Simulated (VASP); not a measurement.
# SrZrO$_{3}$ in VASP 6.6.1, single-point calculation

INCAR

```
NELM = 120
LWAVE = .FALSE.
ISIF = 2
EDIFF = 1E-7
ISMEAR = -1
LASPH = .TRUE.
LCHARG = .FALSE.
PREC = Accurate
METAGGA = RSCAN
LREAL = .FALSE.
IBRION = -1
NBANDS = 28
ENCUT = 520
NSW = 0
SIGMA = 0.02
```

KPOINTS

```
KPOINTS created by Atomic Simulation Environment
0
Gamma
6 6 6
0 0 0
```

POSCAR

```
Sr Zr O
 1.0000000000000000
     4.2720976226999996    0.0000000000000000    0.0000000000000000
     0.0000000000000000    4.2720976226999996    0.0000000000000000
     0.0000000000000000    0.0000000000000000    4.0953406196000000
 Sr  Zr  O
   1   1   3
Cartesian
  0.0000000000000000  0.0000000000000000  0.0000000000000000
  2.1360488113499998  2.1360488113499998  2.0476703097999995
  2.1360488113499998  2.1360488113499998  0.0000000000000000
  2.1360488113499998  0.0000000000000000  2.0476703097999995
  0.0000000000000000  2.1360488113499998  2.0476703097999995
```

The recommended PBE PAW datasets give the neutral cell 40 valence electrons.

Command

```
mpirun -np 1 vasp_std
```

OSZICAR

```
N       E                     dE             d eps       ncg     rms          rms(c)
DAV:   1     0.236332029167E+03    0.23633E+03   -0.22690E+04  2240   0.145E+03
DAV:   2    -0.100091075656E+03   -0.33642E+03   -0.32611E+03  2748   0.365E+02
DAV:   3    -0.121856258451E+03   -0.21765E+02   -0.21673E+02  3732   0.823E+01
DAV:   4    -0.122564705864E+03   -0.70845E+00   -0.70658E+00  3328   0.117E+01
DAV:   5    -0.122573724287E+03   -0.90184E-02   -0.90173E-02  3232   0.117E+00    0.293E+01
DAV:   6    -0.993416007219E+02    0.23232E+02   -0.25404E+01  3188   0.332E+01    0.119E+01
DAV:   7    -0.996959688248E+02   -0.35437E+00   -0.15278E+00  2964   0.729E+00    0.689E+00
DAV:   8    -0.997900166939E+02   -0.94048E-01   -0.69114E-01  2524   0.562E+00    0.182E+00
DAV:   9    -0.997458116642E+02    0.44205E-01   -0.15915E-01  2816   0.219E+00    0.501E-01
DAV:  10    -0.997460796345E+02   -0.26797E-03   -0.11552E-02  3132   0.594E-01    0.215E-01
DAV:  11    -0.997468124714E+02   -0.73284E-03   -0.55707E-03  2876   0.438E-01    0.160E-01
DAV:  12    -0.997466411769E+02    0.17129E-03   -0.59053E-04  2884   0.152E-01    0.590E-02
DAV:  13    -0.997466123101E+02    0.28867E-04   -0.16510E-04  2908   0.796E-02    0.857E-03
DAV:  14    -0.997466127394E+02   -0.42928E-06   -0.15554E-05  2896   0.217E-02    0.849E-03
DAV:  15    -0.997466128400E+02   -0.10060E-06   -0.11076E-06  3104   0.681E-03    0.293E-03
DAV:  16    -0.997466126071E+02    0.23288E-06   -0.14557E-07  2324   0.248E-03    0.612E-04
DAV:  17    -0.997466125865E+02    0.20587E-07   -0.26690E-08  1536   0.105E-03
   1 F= -.99746613E+02 E0= -.99746613E+02  d E =-.216458E-10
```

Standard output (part)

```
POSCAR found type information on POSCAR SrZrO
 POSCAR found :  3 types and       5 ions
 LDA part: xc-table for (None), standard interpolation
 POSCAR, INCAR and KPOINTS ok, starting setup
 WAVECAR not read
 entering main loop
```

From OUTCAR

```
k-points           NKPTS =     40   k-points in BZ     NKDIM =     40   number of bands    NBANDS=     28

   NELECT =      40.0000    total number of electrons

   dimension x,y,z NGX =    32 NGY =   32 NGZ =   30
   dimension x,y,z NGXF=    64 NGYF=   64 NGZF=   60

  energy-cutoff  :      520.00
  volume of cell :       74.74
      direct lattice vectors                 reciprocal lattice vectors
     4.272097623  0.000000000  0.000000000     0.234077048  0.000000000  0.000000000
     0.000000000  4.272097623  0.000000000     0.000000000  0.234077048  0.000000000
     0.000000000  0.000000000  4.095340620     0.000000000  0.000000000  0.244179933

 k-points in reciprocal lattice and weights: KPOINTS created by Atomic Simulation Env
   0.00000000  0.00000000  0.00000000       0.005
   0.16666667  0.00000000  0.00000000       0.019
   0.33333333  0.00000000  0.00000000       0.019
   0.50000000  0.00000000  0.00000000       0.009
   0.16666667  0.16666667  0.00000000       0.019
   0.33333333  0.16666667  0.00000000       0.037
   0.50000000  0.16666667  0.00000000       0.019
   0.33333333  0.33333333  0.00000000       0.019
   ...

 E-fermi :   3.4738

 k-point     1 :       0.0000    0.0000    0.0000
  band No.  band energies     occupation
      1     -45.5816      2.00000
      2     -31.7022      2.00000
      3     -23.0636      2.00000
      4     -22.9966      2.00000
      5     -22.9966      2.00000
      6     -14.4528      2.00000
      7     -14.0439      2.00000
      8     -13.8912      2.00000
      9     -13.0435      2.00000
     10     -13.0435      2.00000
     11     -13.0149      2.00000
     12       1.1159      2.00000
     13       1.1159      2.00000
     14       1.4005      2.00000
     15       2.0478      2.00000
     16       2.0478      2.00000
     17       2.1922      2.00000
     18       2.6551      2.00000
     19       2.6551      2.00000
     20       2.7375      2.00000
     21       6.6824      0.00000
     22       6.8554      0.00000
     23       6.8554      0.00000
     24       7.9990      0.00000
     25       8.3509      0.00000
     26       8.6200      0.00000
     27      10.5305      0.00000
     28      11.0904      0.00000

 k-point     2 :       0.1667    0.0000    0.0000
  band No.  band energies     occupation
      1     -45.5809      2.00000
      2     -31.7010      2.00000
      3     -23.0624      2.00000
      4     -23.0534      2.00000
      5     -22.9953      2.00000
      6     -14.4981      2.00000
      7     -14.0174      2.00000
      8     -13.7615      2.00000
      9     -13.0410      2.00000
     10     -13.0120      2.00000
     11     -12.9299      2.00000
     12       0.8221      2.00000
     13       1.0888      2.00000
     14       1.3630      2.00000
     15       1.8418      2.00000
     16       1.8827      2.00000
     17       1.9818      2.00000
     18       1.9852      2.00000
     19       2.5874      2.00000
     20       2.6789      2.00000
     21       6.9331      0.00000
     22       7.2132      0.00000
     23       7.3664      0.00000
     24       8.5003      0.00000
     25       8.7246      0.00000
     26       8.9555      0.00000
     27      10.8531      0.00000
     28      11.3156      0.00000

 ...

  Total       -4.7708931     -4.7708931     -0.1362690      0.0000000      0.0000000      0.0000000
  in kB     -102.2675616   -102.2675616     -2.9210241      0.0000000      0.0000000      0.0000000
  external PRESSURE =     -69.1520491 kB  Pullay stress =       0.0000000 kB

 POSITION                                       TOTAL-FORCE (eV/Angst)
 -----------------------------------------------------------------------------------
      0.00000      0.00000      0.00000         0.000000      0.000000      0.000000
      2.13605      2.13605      2.04767         0.000000      0.000000      0.000000
      2.13605      2.13605      0.00000         0.000000      0.000000      0.000000
      2.13605      0.00000      2.04767         0.000000      0.000000      0.000000
      0.00000      2.13605      2.04767         0.000000      0.000000      0.000000
 -----------------------------------------------------------------------------------
    total drift:                                0.000000     -0.000000     -0.000000

  FREE ENERGIE OF THE ION-ELECTRON SYSTEM (eV)
  ---------------------------------------------------
  free  energy   TOTEN  =       -99.7466125865 eV

  energy  without entropy=      -99.7466125865  energy(sigma->0) =      -99.74661259
```

It converged. Results: gap between bands v and c on the k mesh 3.62 eV; least direct gap on the k mesh 3.94 eV; pressure -6.9 GPa. Band v is the last that the valence electrons fill when counted band by band, and c is the next.

On sound settings PBE gives a gap of 3.13 eV on its mesh and a pressure of -3.4 GPa for the intended cell.

The run took about 2.6 min on one core of a shared host (Intel Xeon Platinum 8488C) and held 0.24 GiB at most.
